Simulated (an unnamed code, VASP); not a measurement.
# TaTiSe4 (1T-TaSe2 under 1T-TiSe2, AA') in two plane-wave programs

Aim: how closely do two programs agree when they are given the same cell, functional and k mesh? Of the first pair: The structure shown is the start of the unnamed-code relaxation below; VASP solves that cell, so the two are compared at the walk's first step.

Calculated with the unnamed code; plane waves, with VASP 6.6.1 beside it; PBE with D3(BJ).

## 1. The starting structure

The cell holds 6 atoms: 4 Se, 1 Ta and 1 Ti. Its edges and angles: a = 3.505 Å, b = 3.505 Å, c = 44.345 Å, α = 90.0°, β = 90.0°, γ = 120.0°. Vacuum lies along c. The height across the vacuum is the one that the program set for its solve, not the one typed.

## 2. The unnamed code: relaxation, PBE with D3(BJ)

The unnamed code runs on its default PAW (the set named soft_2) files.

The two programs are compared at the cell with which this relaxation starts, whose forces are those of its first step.

input.yaml reads:

```yaml
crystal:
  lattice:
    - [3.505, 0.0, 0.0]
    - [-1.7525, 3.0354190403, 0.0]
    - [0.0, 0.0, 28.2726247683]
  atoms:
    - { symbol: Se, position: [0.6666666667, 0.3333333333, 0.3183291284] }
    - { symbol: Ta, position: [0.0, 0.0, 0.3849604937] }
    - { symbol: Se, position: [0.3333333333, 0.6666666667, 0.451591859] }
    - { symbol: Se, position: [0.6666666667, 0.3333333333, 0.5612385588] }
    - { symbol: Ti, position: [0.3333333333, 0.6666666667, 0.6214547152] }
    - { symbol: Se, position: [0.0, 0.0, 0.6816708716] }
  periodic: [true, true, false]
kpoints:
  mp_grid: { grid: [9, 9, 1] }
hamiltonian:
  xc: pbe
  dispersion: d3bj
scf:
  occupations: { method: fermi_dirac, width: 0.05 }
relax:
  f_tol: 0.01
  max_steps: 90
  cell: {}
```

Run with:

```console
> dft run input.yaml --threads 2 --pin off --max-ram 4096MiB --backend cpu --events-out ev --progress --plain --runs-dir out
```

Numbers of over 12 decimals in the logs are rounded to 6 here.

The log of the run:

```text
Warning: crystal.periodic: the lattice vector that does not repeat stood 0.000° off the slab's normal, 28.273 Å along it as the deck builds it. The run solves the slab on a vector along the normal, 44.345 Å long, with every atom where it was (on the deck's vector they left 18.00 Å outside them, and the widest stretch free of ions among them is 3.10 Å). A fractional position that the run reports is one of the run's ce [...]
crystal.periodic: the lattice vector that does not repeat stood 0.000° off the slab's normal, 28.273 Å along it as the deck builds it. The run solves the slab on a vector along the normal, 44.345 Å long, with every atom where it was (on the deck's vector they left 18.00 Å outside them, and the widest stretch free of ions among them is 3.10 Å). A fractional position that the run reports is one of the run's cell, which [...]
Engine: dft, x86_64-unknown-linux-gnu
Pseudopotentials: kind: paw
Pseudopotential: Se, paw, valence charge 16, recommended cutoff 420 eV (normal), Se.paw
Pseudopotential: Ta, paw, valence charge 13, recommended cutoff 420 eV (normal), Ta.paw
Pseudopotential: Ti, paw, valence charge 12, recommended cutoff 420 eV (normal), Ti.paw
Functional definition: PBE
  parameter kappa = 0.804
  parameter beta = 0.066725
  exchange = pbe_x(kappa = kappa, mu = beta*pi^2/3)
  correlation = pbe_c(beta = beta)
Crystal: 6 atoms, lattice volume = 471.795 Å³
Basis set: ecut = 420 eV, 9179 PW (Γ), exchange–correlation on 48×48×600 points (8 copies of the dense FFT grid, shifted against one another)
Bands: 54, of which v1, the nominal top of the filled ones, is band 45 counted from 1 (44 counted from 0)
Symmetry: 6 space group operations
Space group: P3m1 (ITA 156), of the structure as read, at distance tolerance 7.8e-5 Å
k-points: 12 of 81 (time reversal used)
Non-local potential: Se, projectors of the file, l = 0: 2, l = 1: 2, l = 2: 3, l = 3: 1
Non-local potential: Ta, projectors of the file, l = 0: 3, l = 1: 2, l = 2: 2, l = 3: 1
Non-local potential: Ti, projectors of the file, l = 0: 3, l = 1: 2, l = 2: 3, l = 3: 1
PAW form: soft (Blöchl's): semilocal exchange-correlation on the pseudo side does not see the compensation charge
PAW one-centre angular grid: Se, 590 points (default); XC on 64 Gauss nodes
PAW one-centre angular grid: Ta, 590 points (default); XC on 64 Gauss nodes
PAW one-centre angular grid: Ti, 590 points (default); XC on 64 Gauss nodes
[...]
SCF iter   4: F=—  HF=-34316.167878 eV  |F-HF|=—  |Δ(HF+E_count)|=   5.60e-4  Δρ=1.50e-4  dr2=1.60e-4  ethr=6.13e-6  ⟨swp⟩=2.9  Hψ=997  notcnv=0  defer=2
SCF iter   5: F=—  HF=-34316.167850 eV  |F-HF|=—  |Δ(HF+E_count)|=   2.84e-5  Δρ=3.79e-5  dr2=2.90e-5  ethr=1.80e-7  ⟨swp⟩=3.8  Hψ=1301  notcnv=0  defer=2
SCF iter   6: F=—  HF=-34316.167848 eV  |F-HF|=—  |Δ(HF+E_count)|=   1.04e-6  Δρ=1.28e-5  dr2=3.93e-6  ethr=3.25e-8  ⟨swp⟩=2.8  Hψ=986  notcnv=0  defer=2
SCF iter   7: F=-34316.167848 eV  HF=-34316.167848 eV  |F-HF|=7.65e-8  |Δ(HF+E_count)|=   3.45e-7  Δρ=4.19e-6  dr2=2.51e-7  ethr=6.74e-10  ⟨swp⟩=7.2  Hψ=2815  notcnv=0
SCF 5 converged in 7 iterations: F = -34316.167848 eV  dr2 = 2.51e-7
relax step   5: F+E_penalty+E_count = -34316.16784821 eV  Δ(F+E_penalty+E_count) = -7.902e-3 eV  max|allowed force component| = 4.301e-2 eV/Å  Δτ_max = 0.1015 Å  P = -0.113 N/m  Ω = 461.375 Å³  energy of the carried Pulay correction = +2.946e-4 eV  fix = [c, alpha, beta]  reactions: c -0.000 N/m  (7 SCF iters, dr2 threshold 6.00e-7 eV, accepted)
[...]
relax step   6: F+E_penalty+E_count = -34316.16890517 eV  Δ(F+E_penalty+E_count) = -1.057e-3 eV  max|allowed force component| = 1.061e-2 eV/Å  Δτ_max = 0.0265 Å  P = -0.006 N/m  Ω = 460.724 Å³  energy of the carried Pulay correction = +3.132e-4 eV  fix = [c, alpha, beta]  reactions: c -0.000 N/m  (7 SCF iters, dr2 threshold 1.16e-7 eV, accepted)
[...]
relax step   7: F+E_penalty+E_count = -34316.16892581 eV  Δ(F+E_penalty+E_count) = -2.064e-5 eV  max|allowed force component| = 1.743e-3 eV/Å  Δτ_max = 0.0046 Å  P = -0.001 N/m  Ω = 460.896 Å³  energy of the carried Pulay correction = +3.083e-4 eV  fix = [c, alpha, beta]  reactions: c -0.000 N/m  (6 SCF iters, dr2 threshold 7.04e-9 eV, accepted)
[...]
relax step   8: F+E_penalty+E_count = -34316.16856208 eV  Δ(F+E_penalty+E_count) = +3.637e-4 eV  max|allowed force component| = 1.770e-3 eV/Å  Δτ_max = 0.0000 Å  P = +0.002 N/m  Ω = 460.896 Å³  fix = [c, alpha, beta]  reactions: c +0.000 N/m  stress off target by 2.44e-3 N/m on what of the cell is left free  SCF on the basis re-selected at this cell (its energy is not comparable with the rows above)  (6 SCF iters)
basis re-selected at this cell: Δ(F+E_penalty+E_count) = +3.637e-4 eV, ΔP = +0.003 N/m vs the last step (what re-selecting the basis moved, of the pressure what is left beyond the Pulay correction that the steps carried, after the strain that the cell walked since its last selection, with what the two solves' SCF thresholds leave and, on support functions, any second-order correction that the steps lacked; it is no m [...]
SCF converged after 6 iterations
Free energy (F): -34316.168562 eV
Harris-Foulkes:  -34316.168562 eV  (|F-HF|=5.82e-10)
Internal energy: -34316.142407 eV  (E = F + TS)
E sigma→0 (E₀):  -34316.155484 eV
Entropy (-TS):   -0.026156 eV (-4.359 meV/atom)
Fermi energy:    -4.999673 eV
--- Per-component energies (eV) ---
  E_band       = -3190.296819
  E_kinetic    = 1113.944121
  E_local      = -506684.116673  (includes V_loc(G=0)·N_el)
  E_nonlocal   = -2362.389944
  E_hartree    = 252434.773149
  E_xc         = -734.933674
  E_vxc        = -721.563248  (∫ρ·V_xc dr)
  E_paw        = -17087.961618  (= ΣΔE_a)
  E_vpaw       = 594.284816  (= ΣTr[D̂ρ^β])
  E_aug_tail   = -0.002079  (compensation charges beyond the density's cutoff)
  E_ewald      = 239006.801713
  E_disp       = -2.257400  (pairwise vdW)
  E_smearing   = -0.026156  (= −TS)
  E_closure    = -0.000000  (closes the sum)
  Σ components = -34316.168562   (vs F -34316.168562, Δ=0.00e0)
--- Forces (eV/Å), atoms counted from 1 ---
  atom   1  Se     0.00000000    -0.00000000    -0.00006828
  atom   2  Ta    -0.00000000     0.00000000     0.00025263
  atom   3  Se     0.00000000     0.00000000     0.00064261
  atom   4  Se    -0.00000000     0.00000000    -0.00177053
  atom   5  Ti     0.00000000    -0.00000000     0.00013254
  atom   6  Se     0.00000000    -0.00000000     0.00081074
  max |Σ_I F_I| component: 2.92e-7 eV/Å
--- 2D stress c σ (N/m, compression-positive) ---
        0.002439       0.000000      -0.000000
        0.000000       0.002439      -0.000000
       -0.000000      -0.000000       0.000000
  P = ½ c Tr σ = 0.0024 N/m
--- Relaxed structure (7 steps of the walk, 7 accepted, 1 SCFs on fresh bases) ---
  F+E_penalty+E_count = -34316.16856208 eV   max|allowed force component| = 1.770e-3 eV/Å   (the final SCF, on the basis selected at the relaxed cell)
  cell:  # Å, volume = 460.8959 Å³
    - [3.464277, -3.014128615533669e-18, 0]
    - [-1.732138, 3.000152, 0]
    - [0, 0, 44.345250]
  atoms:
    - { symbol: Se, position: [0.666667, 0.333333, 0.214257] }
    - { symbol: Ta, position: [-6.06818475045901e-18, 0, 0.251914] }
    - { symbol: Se, position: [0.333333, 0.666667, 0.289202] }
    - { symbol: Se, position: [0.666667, 0.333333, 0.354475] }
    - { symbol: Ti, position: [0.333333, 0.666667, 0.389936] }
    - { symbol: Se, position: [8.846234562700994e-18, 0, 0.425157] }
```

Wall time 85 s (2 threads of Intel Xeon 6975P-C (Granite Rapids), shared host); peak memory 0.89 GiB.

In the SCF lines HF is the Harris–Foulkes energy and dr2 the Hartree energy of the density residual, in eV; the loop may stop once dr2 is under the threshold and the program's other checks hold. Hψ counts applications of the Hamiltonian.

## 3. VASP: single point, PBE with D3(BJ), start cell, pair 1

The same cell, functional, mesh and smearing now go to VASP, with its own data sets.

Lines of VASP's logs that name or quote its potential files are left out.

INCAR reads:

```
SYSTEM = TaTiSe4
PREC = Accurate
ENCUT = 400
EDIFF = 1E-06
NELM = 120
ISMEAR = -1
SIGMA = 0.05
LREAL = .FALSE.
ALGO = Normal
GGA = PE
IVDW = 12
NBANDS = 29
LASPH = .TRUE.
LORBIT = 11
LWAVE = .FALSE.
LCHARG = .FALSE.
ISIF = 2
LDIPOL = .TRUE.
IDIPOL = 3
DIPOL = 0.5 0.5 0.321
LVHAR = .TRUE.
GGA_COMPAT = .FALSE.
NELMDL = -8
KPAR = 2
```

POSCAR reads:

```
TaTiSe4
1.0
    3.5050000000      0.0000000000      0.0000000000
   -1.7525000000      3.0354190000      0.0000000000
    0.0000000000      0.0000000000     44.3452500000
Se Ta Ti
4 1 1
Direct
    0.6666666118      0.3333332235      0.2029529657
    0.3333333882      0.6666667765      0.2879155490
    0.6666666118      0.3333332235      0.3578215705
    0.0000000000      0.0000000000      0.4346040444
    0.0000000000      0.0000000000      0.2454342686
    0.3333333882      0.6666667765      0.3962128075
```

KPOINTS reads:

```
Automatic mesh
0
Gamma
9 9 1
0 0 0
```

PAW data sets: Se, Ta_pv and Ti_sv (PBE family, release 64).

Run with:

```console
> mpirun -np 2 vasp_std
```

The log of the run:

```text
[banner, memory and clock lines left out]
running    2 mpi-ranks, on    1 nodes
 distrk:  each k-point on    1 cores,    2 groups
 distr:  one band on    1 cores,    1 groups

 POSCAR found type information on POSCAR SeTaTi
 POSCAR found :  3 types and       6 ions
 LDA part: xc-table for (Slater+PW92), standard interpolation
 POSCAR, INCAR and KPOINTS ok, starting setup
 FFT: planning ... GRIDC
 FFT: planning ... GRID_SOFT
 FFT: planning ... GRID
 WAVECAR not read
 entering main loop
       N       E                     dE             d eps       ncg     rms          rms(c)
DAV:   1     0.334139838098E+03    0.33414E+03   -0.18210E+04   888   0.101E+03
DAV:   2     0.301887305088E+01   -0.33112E+03   -0.32420E+03   970   0.263E+02
DAV:   3    -0.403019458306E+02   -0.43321E+02   -0.42699E+02   991   0.890E+01
DAV:   4    -0.433357257978E+02   -0.30338E+01   -0.30179E+01  1011   0.225E+01
DAV:   5    -0.435257179131E+02   -0.18999E+00   -0.18987E+00   995   0.398E+00
DAV:   6    -0.435283154721E+02   -0.25976E-02   -0.25971E-02  1008   0.621E-01
DAV:   7    -0.435283885077E+02   -0.73036E-04   -0.73028E-04   998   0.923E-02
DAV:   8    -0.435283906545E+02   -0.21468E-05   -0.21468E-05  1024   0.136E-02    0.163E+01
DAV:   9    -0.427043579440E+02    0.82403E+00   -0.49654E+01   950   0.383E+01    0.204E+01
DAV:  10    -0.539706502880E+02   -0.11266E+02   -0.17117E+02  1115   0.612E+01    0.183E+01
DAV:  11    -0.415785489789E+02    0.12392E+02   -0.14130E+02  1164   0.294E+01    0.724E+00
DAV:  12    -0.407422418307E+02    0.83631E+00   -0.35158E+01   908   0.178E+01    0.804E+00
DAV:  13    -0.390753188076E+02    0.16669E+01   -0.37065E+00   975   0.105E+01    0.455E+00
DAV:  14    -0.387933250646E+02    0.28199E+00   -0.80288E-01  1060   0.395E+00    0.289E+00
[...]
DAV:  31    -0.386029075463E+02   -0.15571E-04   -0.35280E-06   706   0.851E-03    0.303E-03
DAV:  32    -0.386029171863E+02   -0.96401E-05   -0.49108E-07   403   0.370E-03    0.363E-03
DAV:  33    -0.386029256056E+02   -0.84193E-05   -0.21427E-07   434   0.253E-03    0.320E-03
DAV:  34    -0.386029305396E+02   -0.49340E-05   -0.18401E-07   438   0.293E-03    0.206E-03
DAV:  35    -0.386029319950E+02   -0.14554E-05   -0.18746E-07   398   0.185E-03    0.117E-03
DAV:  36    -0.386029330485E+02   -0.10535E-05   -0.12400E-07   393   0.167E-03    0.815E-04
DAV:  37    -0.386029341792E+02   -0.11307E-05   -0.14080E-07   393   0.147E-03    0.866E-04
DAV:  38    -0.386029344622E+02   -0.28301E-06   -0.58958E-08   393   0.116E-03
   1 F= -.40662088E+02 E0= -.40645999E+02  d E =-.321783E-01
```

(Continued in part 2 of 2.)

[Lines on the potential files, build, host, timing and source positions are cut from VASP's logs without a mark.]

[Logs are printed without paths, hosts, clocks, repeated set-up lines and the standing remarks that a program may print on its own settings, such as how far it seeks lower states.]

[Hosts, paths, dates, database ids (printed as entryN), source tags and the programs' standing remarks are cut or masked in the printed files.]

[VASP runs that did not converge can be left out without a line of their own.]
